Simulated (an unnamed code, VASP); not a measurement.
## CaBrCl: VASP beside the unnamed code

```
Ca Cl Br
1.0
     3.97301    0.00000    0.00000
    -1.98651    3.44073    0.00000
     0.00000    0.00000   32.00000
Ca Cl Br
1 1 1
Direct
  0.00000 0.00000 0.50250
  0.33333 0.66667 0.54813
  0.66667 0.33333 0.44938
```

Change from the starting cell: biaxial strain -0.040, atoms relaxed.

Alike in both runs: functional PBE; dispersion D3(BJ); k mesh 6 × 6 × 1; occupations gaussian, width 0.02 eV; no spin polarisation.

The unnamed code relaxed the structure, and its values are those at the end. VASP's run is a single point on that final structure, the one shown.

|  | VASP | unnamed code |
| --- | --- | --- |
| version | VASP 6.6.1 | unnamed code |
| potentials or method | VASP PAW PBE potentials, release 64 (Ca_sv, Cl, Br) | scalar-relativistic, plane waves, PAW |
| plane-wave cutoff (eV) | 520 | 420 |
| valence electrons in the cell | 24 | 24 |

|  | VASP | unnamed code | unnamed code less VASP |
| --- | --- | --- | --- |
| gap on the k mesh at the Fermi level (eV) | 4.77 | 4.76 | -0.003 |
| least direct gap on the mesh (eV) | 5.23 | 5.23 | -0.003 |
| rms of the force components (eV/Å) | 0.011 | 0.001 | -0.0104 |

The unnamed code warned: «stress_scf_threshold_loose».

Run times:

- unnamed code: 35 s of wall time on 1 thread (processor not recorded), started by `dft run input.yaml --threads 1 --pin off --max-ram 3072MiB --backend cpu --events-out ev --progress --plain --runs-dir out`.

Each time is that of a single run on a host shared with other jobs, which can slow it. The unnamed code's time covers its whole relaxation, of 4 steps. The unnamed code was a development build. These times show the scale of the cost.
